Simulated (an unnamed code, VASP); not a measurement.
# Al2As2H3 (AlAs wire along [110], 16 atoms a period, H-terminated) in two plane-wave programs, part 3 of 3

Aim: how closely do two programs agree when they are given the same cell, functional and k mesh? Of the first pair: The structure shown is the start of the unnamed-code relaxation below; VASP solves that cell, so the two are compared at the walk's first step.

VASP 6.6.1 and the unnamed code.

So far. Step 4 (Differences): The forces differ by 26 meV/Å r.m.s., which is 9.5 % of the r.m.s. force of 0.278 eV/Å (both taken over all components). Step 5 (unnamed code: relaxation, PBE): This is the run of step 2 again, met here at its other cell.

## (6) VASP: single point, PBE, cell relaxed in part, pair 2

Level of this step: PBE; plane waves and PAW (As, H, Al) (VASP).

The same cell, functional, mesh and smearing now go to VASP, with its own data sets.

Contents of INCAR:

```
SYSTEM = Al2As2H3
PREC = Accurate
ENCUT = 500
EDIFF = 1E-06
NELM = 120
ISMEAR = -1
SIGMA = 0.05
LREAL = .FALSE.
ALGO = Normal
GGA = PE
NBANDS = 60
LORBIT = 11
LWAVE = .FALSE.
LCHARG = .FALSE.
ISIF = 2
LASPH = .TRUE.
GGA_COMPAT = .FALSE.
EFERMI = MIDGAP
KPAR = 4
```

Contents of POSCAR:

```
Al2As2H3
1.0
   18.6290000000      0.0000000000      0.0000000000
    0.0000000000     17.4670000000      0.0000000000
    0.0000000000      0.0000000000      4.1756772598
As H Al
8 12 8
Direct
    0.3846565562      0.3828564027      0.0000000000
    0.6881097060      0.3936804764      0.0000000000
    0.2454330448      0.5000000000      0.5000000000
    0.5325502495      0.2743818144      0.5000000000
    0.5325502495      0.7256181856      0.5000000000
    0.5351282159      0.5000000000      0.5000000000
    0.3846565562      0.6171435973      0.0000000000
    0.6881097060      0.6063195236      0.0000000000
    0.4120163544      0.1865873789      0.0000000000
    0.7294393856      0.3184130880      0.0000000000
    0.1907179555      0.5000000000      0.2306717046
    0.8264386539      0.5000000000      0.3153969064
    0.2559528812      0.3029547400      0.5000000000
    0.2559528812      0.6970452600      0.5000000000
    0.5813681473      0.2044497431      0.5000000000
    0.5813681473      0.7955502569      0.5000000000
    0.8264386539      0.5000000000      0.6846030936
    0.1907179555      0.5000000000      0.7693282954
    0.4120163544      0.8134126211      0.0000000000
    0.7294393856      0.6815869120      0.0000000000
    0.4577923138      0.2634574335      0.0000000000
    0.4599795133      0.5000000000      0.0000000000
    0.7818464940      0.5000000000      0.0000000000
    0.3104618762      0.3729606830      0.5000000000
    0.3104618762      0.6270393170      0.5000000000
    0.6142807536      0.3859174020      0.5000000000
    0.6142807536      0.6140825980      0.5000000000
    0.4577923138      0.7365425665      0.0000000000
```

Contents of KPOINTS:

```
Automatic mesh
0
Gamma
1 1 20
0 0 0
```

PAW data sets: As, H and Al (PBE family, release 64).

On the command line:

```sh
mpirun -np 4 vasp_std
```

Output:

```text
[banner, memory and clock lines left out]
running    4 mpi-ranks, on    1 nodes
[...]
[... a notice as in an earlier step ...]

 LDA part: xc-table for (Slater+PW92), standard interpolation
 POSCAR, INCAR and KPOINTS ok, starting setup
[...]
entering main loop
       N       E                     dE             d eps       ncg     rms          rms(c)
DAV:   1     0.375602312559E+03    0.37560E+03   -0.21658E+04  1320   0.850E+02
DAV:   2    -0.544985701175E+02   -0.43010E+03   -0.41392E+03  1856   0.156E+02
DAV:   3    -0.113554100715E+03   -0.59056E+02   -0.58562E+02  1624   0.604E+01
DAV:   4    -0.116040669227E+03   -0.24866E+01   -0.24809E+01  1744   0.144E+01
[...]
DAV:  23    -0.110499084228E+03   -0.45484E-05   -0.33222E-07  1308   0.114E-03    0.491E-04
DAV:  24    -0.110499085754E+03   -0.15261E-05   -0.92843E-08  1304   0.660E-04    0.157E-04
DAV:  25    -0.110499086269E+03   -0.51577E-06   -0.47128E-08  1288   0.451E-04
   1 F= -.11049909E+03 E0= -.11049908E+03  d E =-.291427E-05
```

Hardware: 4 MPI ranks of Intel Xeon Platinum 8488C (Sapphire Rapids), shared host.

Parts of OUTCAR (step 6):

```text
  Total        0.2630390      0.4162621      0.3117951      0.0000000      0.0000000      0.0000000
  in kB        0.3101673      0.4908431      0.3676588      0.0000000      0.0000000      0.0000000
  external PRESSURE =       0.3895564 kB  Pullay stress =       0.0000000 kB

 POSITION                                       TOTAL-FORCE (eV/Angst)
 -----------------------------------------------------------------------------------
      7.16577      6.68735      0.00000         0.002614     -0.002431      0.000000
     12.81880      6.87642      0.00000        -0.040263      0.070512      0.000000
      4.57217      8.73350      2.08784         0.107932      0.000000      0.000000
      9.92088      4.79263      2.08784        -0.049060      0.057473      0.000000
      9.92088     12.67437      2.08784        -0.049060     -0.057473      0.000000
      9.96890      8.73350      2.08784         0.000387      0.000000      0.000000
      7.16577     10.77965      0.00000         0.002614      0.002431      0.000000
     12.81880     10.59058      0.00000        -0.040263     -0.070512      0.000000
      7.67545      3.25912      0.00000        -0.001726     -0.003323      0.000000
     13.58873      5.56172      0.00000         0.047125     -0.072626      0.000000
      3.55288      8.73350      0.96321        -0.057997      0.000000     -0.059967
     15.39573      8.73350      1.31700         0.000488      0.000000      0.002265
      4.76815      5.29171      2.08784        -0.001957     -0.002240      0.000000
      4.76815     12.17529      2.08784        -0.001957      0.002240     -0.000000
[...]
-----------------------------------------------------------------------------------
    total drift:                                0.000094     -0.000000      0.000001

  FREE ENERGIE OF THE ION-ELECTRON SYSTEM (eV)
  ---------------------------------------------------
  free  energy   TOTEN  =      -110.4990862694 eV

  energy  without entropy=     -110.4990833551  energy(sigma->0) =     -110.49908481

[... 1 part as in an earlier step ...]

[... 2 further parts left out ...]
[key lines of the parts left out:]
E-fermi :  -1.3278
```

## (7) Differences

What differs besides the data sets and the points named for the pairs above, as far as they apply: the data sets hold 156 valence electrons in the unnamed code (on its PAW soft_1 files) and 76 in VASP; the cutoff is 420 eV in the unnamed code and 500 eV in VASP; the unnamed code's pressure holds a Pulay correction, VASP's none. Total energies have different zeros and are not compared.

The two programs side by side:

| quantity | unnamed code | VASP | difference |
| --- | --- | --- | --- |
| pressure (GPa) | 0.00 | 0.04 | -0.04 |
| gap on the k mesh (eV) | 1.096 | 1.089 | +0.007 |

Forces on 7 of the 28 atoms, those with the largest forces and the largest differences (eV/Å; atoms numbered as in POSCAR):

```csv
atom,"unnamed code x, y, z","VASP x, y, z"
As3,"0.002, 0.000, 0.000","0.108, 0.000, 0.000"
H10,"0.006, -0.002, 0.000","0.047, -0.073, 0.000"
H11,"-0.001, 0.000, 0.001","-0.058, 0.000, -0.060"
H15,"0.001, -0.001, 0.000","0.050, -0.067, 0.000"
H16,"0.001, 0.001, 0.000","0.050, 0.067, 0.000"
H18,"-0.001, 0.000, -0.001","-0.058, 0.000, 0.060"
H20,"0.006, 0.002, 0.000","0.047, 0.073, 0.000"
```

The forces differ by 30 meV/Å r.m.s., where the r.m.s. force is 0.003 eV/Å in the unnamed code and 0.031 eV/Å in VASP: the atoms lie near their places of rest in the unnamed code, so a percentage would say little (all taken over all components). A gap on the mesh is an upper bound, since the band edges may lie between its points.

## (8) What came out

```json
{
 "r.m.s. force difference (single point, PBE, start cell, pair 1)": "9.5 % of the r.m.s. force",
 "r.m.s. force difference (single point, PBE, cell relaxed in part, pair 2)": "30 meV/Å"
}
```

What this shows: The r.m.s. force difference is 9.5 % of the r.m.s. force (single point, PBE, start cell, pair 1), beyond the 3 % picked in this series as the mark of a large difference. The data sets hold unlike numbers of valence electrons (156 in the unnamed code and 76 in VASP), so part of the differences may come from the potentials. What causes the difference of the single point, PBE, start cell, pair 1 pair stays open here. What causes the difference of the single point, PBE, cell relaxed in part, pair 2 pair stays open here. How closely two codes agree says nothing of how well the functional describes the real material.

[Lines on the potential files, build, host, timing and source positions are cut from VASP's logs without a mark.]

[Logs are printed without paths, hosts, clocks, repeated set-up lines and the standing remarks that a program may print on its own settings, such as how far it seeks lower states.]

[Hosts, paths, dates, database ids (printed as entryN), source tags and the programs' standing remarks are cut or masked in the printed files.]

[VASP runs that did not converge can be left out without a line of their own.]
